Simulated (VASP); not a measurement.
OSZICAR of a VASP run on Tl (atoms displaced from the space group 194 structure):

OSZICAR:
```
       N       E                     dE             d eps       ncg     rms          rms(c)
DAV:   1     0.850747156375E+02    0.85075E+02   -0.10969E+04  9177   0.936E+02
DAV:   2    -0.415510391459E+01   -0.89230E+02   -0.88076E+02  9454   0.219E+02
DAV:   3    -0.549854242607E+01   -0.13434E+01   -0.13278E+01 10063   0.244E+01
DAV:   4    -0.550713456076E+01   -0.85921E-02   -0.84805E-02  9495   0.188E+00
DAV:   5    -0.550724687974E+01   -0.11232E-03   -0.11153E-03  9607   0.192E-01    0.307E+00
DAV:   6    -0.547351304360E+01    0.33734E-01   -0.65131E-02  8931   0.210E+00    0.213E+00
DAV:   7    -0.546711459359E+01    0.63985E-02   -0.35364E-02  8813   0.154E+00    0.549E-01
DAV:   8    -0.546638566063E+01    0.72893E-03   -0.36332E-03  8763   0.485E-01    0.280E-02
DAV:   9    -0.546639314794E+01   -0.74873E-05   -0.22847E-05 10211   0.393E-02    0.895E-03
DAV:  10    -0.546639812521E+01   -0.49773E-05   -0.65822E-06  7658   0.198E-02    0.290E-03
DAV:  11    -0.546639849139E+01   -0.36619E-06   -0.12265E-06  4496   0.614E-03
   1 F= -.54663985E+01 E0= -.44909964E+01  d E =-.195080E+01
```

Question: Which electronic solver shows in the log?

Answer: It is blocked Davidson (ALGO = Normal, or the opening steps of other solvers). The INCAR had ALGO = Normal.

Question: Can the final energy be trusted as converged?

Answer: Only as far as the electronic loop goes, which met its threshold. The Fermi–Dirac smearing of 0.8 eV is very wide: its entropy term is -1.95 eV for the cell (d E in the last line), so neither F nor E0 is a reliable ground-state energy. The run used EDIFF = 1E-6, NELM = 100 (PBE GGA, plane waves, VASP's PBE PAW potentials (set 64)).

The structure comes from a computed database's Tl entry; how it stands against other phases isn't given here. The cell was not relaxed at this level, atoms are displaced from their ideal sites. The run is one of a series of settings (SIGMA = 0.8 against the base run), some of them coarse on purpose. VASP warned that the highest band is occupied, so more bands are needed.
